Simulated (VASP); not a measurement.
Consider the following.

```xyz
3
Lattice="0.0000 3.4997 3.4997 3.4997 0.0000 3.4997 3.4997 3.4997 0.0000" Properties=species:S:1:pos:R:3 pbc="T T T"
Sr     0.0057    -0.0359    -0.0267
Cl     5.2299     5.2953     5.2871
Cl     1.7639     1.7400     1.7391
```

Method: PBE GGA, VASP's PBE PAW potentials (set 64) (plane waves; VASP 6.6.1). Run with 300 eV cut-off, 6×6×6 Γ-centred mesh, Fermi-Dirac smearing of 0.010 eV, potentials Sr_sv Cl.

At this cut-off the stress carries a Pulay error, which pulls relaxed volumes low.

Question: Give the force on each atom (eV/Å).

Answer: 
```csv
atom,Fx,Fy,Fz
Sr1,0.001,0.131,0.094
Cl2,0.053,-0.175,-0.140
Cl3,-0.054,0.044,0.047
```

Question: Give the stress tensor in GPa (positive for a compressed cell).

Answer: 
```
 0.52   0.20   0.24
 0.20   0.52  -0.10
 0.24  -0.10   0.52
```
The pressure is its mean diagonal, 0.52 GPa.

The structure comes from a computed database's SrCl2 entry; how it stands against other phases isn't given here. The cell was not relaxed at this level, atoms are displaced from their ideal sites.
